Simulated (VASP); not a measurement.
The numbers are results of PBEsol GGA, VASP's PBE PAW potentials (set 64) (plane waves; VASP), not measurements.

VASP input:

INCAR:
```
SYSTEM = ZrS2
PREC = Accurate
ENCUT = 400
EDIFF = 1E-7
NELM = 100
ALGO = Normal
LREAL = .FALSE.
LASPH = .TRUE.
ISMEAR = 0
SIGMA = 0.05
GGA = PS
LMAXMIX = 4
LWAVE = .FALSE.
LCHARG = .FALSE.
LORBIT = 11
ICHARG = 11
```

**KPOINTS**
```
k-points along high-symmetry lines
10
Line-mode
Reciprocal
  0.000000   0.000000   0.000000 ! GAMMA
  0.500000  -0.000000   0.000000 ! M

  0.500000  -0.000000   0.000000 ! M
  0.333333   0.333333   0.000000 ! K

  0.333333   0.333333   0.000000 ! K
  0.000000   0.000000   0.000000 ! GAMMA

  0.000000   0.000000   0.000000 ! GAMMA
  0.000000   0.000000   0.500000 ! A

  0.000000   0.000000   0.500000 ! A
  0.500000  -0.000000   0.500000 ! L

  0.500000  -0.000000   0.500000 ! L
  0.333333   0.333333   0.500000 ! H

  0.333333   0.333333   0.500000 ! H
  0.000000   0.000000   0.500000 ! A

  0.500000  -0.000000   0.500000 ! L
  0.500000  -0.000000   0.000000 ! M

  0.333333   0.333333   0.500000 ! H
  0.333333   0.333333   0.000000 ! K
```

File POSCAR:
```
ZrS2
1
    1.8147401680    -3.1432221951    -0.0000000000
    1.8147401680     3.1432221951     0.0000000000
    0.0000000000     0.0000000000     5.8679848074
Zr S
1 2
Direct
  0.0000000000   0.0000000000   0.0000000000
  0.3333330000   0.6666670000   0.2475190258
  0.6666670000   0.3333330000   0.7524809742
```

POTCAR, in this order: Zr_sv S (PBE.64 set). Program: vasp_std. Read from the step before: CHGCAR.

Output

**OSZICAR**
```
       N       E                     dE             d eps       ncg     rms          rms(c)
DAV:   1     0.148255912445E+03    0.14826E+03   -0.10827E+04  2888   0.114E+03
DAV:   2    -0.138903864642E+02   -0.16215E+03   -0.16012E+03  3896   0.290E+02
DAV:   3    -0.218256835528E+02   -0.79353E+01   -0.78124E+01  5088   0.586E+01
DAV:   4    -0.219680898887E+02   -0.14241E+00   -0.14238E+00  3856   0.740E+00
DAV:   5    -0.219725438210E+02   -0.44539E-02   -0.44538E-02  4624   0.956E-01
DAV:   6    -0.219725912228E+02   -0.47402E-04   -0.47401E-04  3784   0.121E-01
DAV:   7    -0.219725926879E+02   -0.14651E-05   -0.14651E-05  4672   0.152E-02
DAV:   8    -0.219725927107E+02   -0.22774E-07   -0.22769E-07  3688   0.211E-03
   1 F= -.21972593E+02 E0= -.21972593E+02  d E =-.695551E-14
```

OUTCAR:
```
 val. band max:        4.7769014214   @ k =   0.0370   0.0370   0.0000

 cond. band min:       5.5360298934   @ k =   0.5000   0.0000   0.5000



 k-point     1 :       0.0000    0.0000    0.0000
  band No.  band energies     occupation
      1     -44.0440      2.00000
      2     -22.1655      2.00000
      3     -21.9941      2.00000
      4     -21.9941      2.00000
      5      -8.0491      2.00000
      6      -6.4898      2.00000
      7       0.1453      2.00000
      8       1.9276      2.00000
      9       1.9276      2.00000
     10       4.6894      2.00000
     11       4.6894      2.00000
     12       4.7606      2.00000
     13       6.2892      0.00000
     14       6.2892      0.00000
     15       7.0091      0.00000
     16       9.6976      0.00000

 k-point     2 :       0.0556    0.0000    0.0000
  band No.  band energies     occupation
      1     -44.0433      2.00000
      2     -22.1634      2.00000
      3     -22.0034      2.00000
      4     -21.9961      2.00000
      5      -8.0147      2.00000
      6      -6.4986      2.00000
      7       0.1912      2.00000
      8       1.8875      2.00000
      9       1.9487      2.00000
     10       4.4392      2.00000
     11       4.5778      2.00000
     12       4.7740      2.00000
     13       6.3413      0.00000
     14       6.4156      0.00000
     15       7.0427      0.00000
     16       9.5313      0.00000

 k-point     3 :       0.1111    0.0000    0.0000
  band No.  band energies     occupation
      1     -44.0413      2.00000
      2     -22.1576      2.00000
      3     -22.0302      2.00000
      4     -22.0018      2.00000
      5      -7.9144      2.00000
      6      -6.5238      2.00000
      7       0.3260      2.00000
      8       1.7888      2.00000
      9       2.0073      2.00000
     10       3.8601      2.00000
     11       4.3277      2.00000
     12       4.7730      2.00000
     13       6.3669      0.00000
     14       6.7052      0.00000
...
```

The density is held fixed in this step, so its total energy and stress have no physical meaning. Without a dispersion term in the relaxation, distances and binding between the weakly bound layers, chains or molecules are unreliable, and so is what depends on them.

The compound is ZrS2 in the 1T layered structure. It was relaxed first.
